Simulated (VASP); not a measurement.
Output of a VASP run:

File OSZICAR:
```
       N       E                     dE             d eps       ncg     rms          rms(c)
DAV:   1     0.492596617666E+03    0.49260E+03   -0.32067E+04   600   0.966E+02
DAV:   2    -0.144046505179E+01   -0.49404E+03   -0.48545E+03   584   0.301E+02
DAV:   3    -0.352527118870E+02   -0.33812E+02   -0.33619E+02   712   0.685E+01
DAV:   4    -0.371832265881E+02   -0.19305E+01   -0.19234E+01   880   0.132E+01
DAV:   5    -0.373077469518E+02   -0.12452E+00   -0.12451E+00   804   0.230E+00    0.133E+01
DAV:   6    -0.332233521795E+02    0.40844E+01   -0.11689E+01   592   0.186E+01    0.109E+01
DAV:   7    -0.331814248658E+02    0.41927E-01   -0.28921E+00   616   0.566E+00    0.576E+00
DAV:   8    -0.331553687284E+02    0.26056E-01   -0.29208E-01   620   0.336E+00    0.111E+00
DAV:   9    -0.331495163380E+02    0.58524E-02   -0.67636E-02   616   0.161E+00    0.297E-01
DAV:  10    -0.331487924955E+02    0.72384E-03   -0.83372E-03   756   0.431E-01    0.195E-01
DAV:  11    -0.331482554608E+02    0.53703E-03   -0.27136E-03   640   0.189E-01    0.107E-01
DAV:  12    -0.331481606348E+02    0.94826E-04   -0.70091E-04   632   0.862E-02    0.562E-02
DAV:  13    -0.331480205266E+02    0.14011E-03   -0.26957E-04   576   0.690E-02    0.329E-02
DAV:  14    -0.331480814496E+02   -0.60923E-04   -0.15228E-04   584   0.486E-02    0.129E-02
DAV:  15    -0.331481333768E+02   -0.51927E-04   -0.53855E-05   608   0.202E-02    0.164E-02
DAV:  16    -0.331482839955E+02   -0.15062E-03   -0.20441E-05   584   0.145E-02    0.615E-03
DAV:  17    -0.331483656601E+02   -0.81665E-04   -0.94642E-06   432   0.906E-03    0.498E-03
DAV:  18    -0.331484069816E+02   -0.41322E-04   -0.11189E-06   432   0.383E-03    0.281E-03
DAV:  19    -0.331485292868E+02   -0.12231E-03   -0.86829E-06   420   0.638E-03    0.542E-03
DAV:  20    -0.331485584293E+02   -0.29143E-04   -0.21514E-06   400   0.310E-03    0.284E-03
DAV:  21    -0.331485737282E+02   -0.15299E-04   -0.87576E-07   388   0.185E-03    0.422E-04
DAV:  22    -0.331485757890E+02   -0.20608E-05   -0.74534E-08   368   0.714E-04    0.201E-04
DAV:  23    -0.331485761678E+02   -0.37880E-06   -0.17111E-08   344   0.377E-04
   1 F= -.33148576E+02 E0= -.33148333E+02  d E =-.485465E-03
```

File OUTCAR:
```
------------------------ aborting loop because EDIFF is reached ----------------------------------------
  FORCE on cell =-STRESS in cart. coord.  units (eV):
  Direction    XX          YY          ZZ          XY          YZ          ZX
  --------------------------------------------------------------------------------------
  Total       -0.8966509     -0.8966511     -0.7050148      0.0000000      0.0000000      0.0000000
  in kB       -3.4415191     -3.4415200     -2.7059827      0.0000000      0.0000000      0.0000000
  external PRESSURE =      -3.1963406 kB  Pullay stress =       0.0000000 kB
  volume of cell :      417.43
      direct lattice vectors                 reciprocal lattice vectors
     4.292310000  0.000000000  0.000000000     0.232974785  0.134508037  0.000000000
    -2.146155000  3.717250000  0.000000000     0.000000000  0.269016074  0.000000000
     0.000000000  0.000000000 26.162000000     0.000000000  0.000000000  0.038223377
  FREE ENERGIE OF THE ION-ELECTRON SYSTEM (eV)
  ---------------------------------------------------
  free  energy   TOTEN  =       -33.1485761678 eV

  energy  without entropy=      -33.1480907025  energy(sigma->0) =      -33.14833344
```
(Selected blocks of OUTCAR.)

### POSCAR
```
CaCd2P2
1
    4.2923100000     0.0000000000     0.0000000000
   -2.1461550000     3.7172500000     0.0000000000
    0.0000000000     0.0000000000    26.1620000000
Ca Cd P
2 4 4
Direct
  0.0000000000   0.0000000000   0.3651590000
  0.0000000000   0.0000000000   0.6348410000
  0.3333330000   0.6666670000   0.2675640000
  0.6666670000   0.3333330000   0.4627550000
  0.3333330000   0.6666670000   0.5372490000
  0.6666670000   0.3333330000   0.7324360000
  0.6666670000   0.3333330000   0.3002940000
  0.3333330000   0.6666670000   0.4300240000
  0.6666670000   0.3333330000   0.5699760000
  0.3333330000   0.6666670000   0.6997100000
```

**Question.** Reconstruct the remaining input files.

**Answer.** One answer among several that fit: the input of the run itself, PBE GGA, plane waves, VASP's PBE PAW potentials (set 64).

KPOINTS:
```
Automatic mesh
0
gamma
  5 5 1
```

INCAR:
```
SYSTEM  =  CaCd2P2
PREC  =  Accurate; ENCUT  =  300; LREAL  =  .False.
LASPH  =  .True.
EDIFF  =  1E-6; NELM  =  100; ALGO  =  Normal
LMAXMIX  =  4
ISMEAR  =  0; SIGMA  =  0.2
GGA  =  PE
ISIF  =  2
LWAVE  =  .False.; LCHARG  =  .False.
```

POTCAR, in this order: Ca_sv Cd P (PBE.64 set). Program: vasp_std.

At this cut-off the stress carries a Pulay error, which pulls relaxed volumes low. The cell holds a wide vacuum, so values per volume refer to the whole cell.

The cell is a sheet with vacuum, built from a database entry that may be metastable or hypothetical.
